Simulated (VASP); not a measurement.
OSZICAR of a VASP run on ZrO2 (space group Pca2_1):

OSZICAR:
```
       N       E                     dE             d eps       ncg     rms          rms(c)
DAV:   1     0.816820531234E+03    0.81682E+03   -0.47506E+04  4104   0.142E+03
DAV:   2    -0.715370735539E+02   -0.88836E+03   -0.86138E+03  5044   0.435E+02
DAV:   3    -0.136445441065E+03   -0.64908E+02   -0.64615E+02  5423   0.112E+02
DAV:   4    -0.141338146252E+03   -0.48927E+01   -0.48895E+01  6376   0.246E+01
DAV:   5    -0.141512249281E+03   -0.17410E+00   -0.17409E+00  5200   0.397E+00    0.588E+01
DAV:   6    -0.120009970707E+03    0.21502E+02   -0.11276E+02  5209   0.493E+01    0.263E+01
DAV:   7    -0.120125108812E+03   -0.11514E+00   -0.85096E+00  5744   0.116E+01    0.136E+01
DAV:   8    -0.120064100939E+03    0.61008E-01   -0.77375E-01  5023   0.439E+00    0.137E+00
DAV:   9    -0.120052863519E+03    0.11237E-01   -0.19400E-01  4920   0.170E+00    0.683E-01
DAV:  10    -0.120051925665E+03    0.93785E-03   -0.29128E-02  4887   0.917E-01    0.269E-01
DAV:  11    -0.120052293429E+03   -0.36776E-03   -0.23090E-03  5312   0.249E-01    0.662E-02
DAV:  12    -0.120052279765E+03    0.13664E-04   -0.63739E-04  4662   0.107E-01    0.597E-02
DAV:  13    -0.120052258966E+03    0.20799E-04   -0.26243E-04  4752   0.769E-02    0.284E-02
DAV:  14    -0.120052255764E+03    0.32018E-05   -0.21050E-05  4728   0.237E-02    0.311E-03
DAV:  15    -0.120052256222E+03   -0.45779E-06   -0.20293E-06  3128   0.749E-03
   1 F= -.12005226E+03 E0= -.12005195E+03  d E =-.611229E-03
```

Question: Which electronic solver shows in the log?

Answer: It is blocked Davidson (ALGO = Normal, or the opening steps of other solvers). The INCAR had ALGO = Normal.

Question: Did the electronic loop converge?

Answer: Yes. At step 15 both the energy change and the eigenvalue change are below EDIFF = 1E-6, well before NELM = 100. This says nothing of convergence with cutoff, k-mesh or smearing (PBEsol GGA, plane waves, VASP's PBE PAW potentials (set 64)).

The structure comes from a computed database's ZrO2 entry; how it stands against other phases isn't given here. The cell was not relaxed at this level. The run is one of a series of settings (SIGMA = 0.8 against the base run), some of them coarse on purpose.
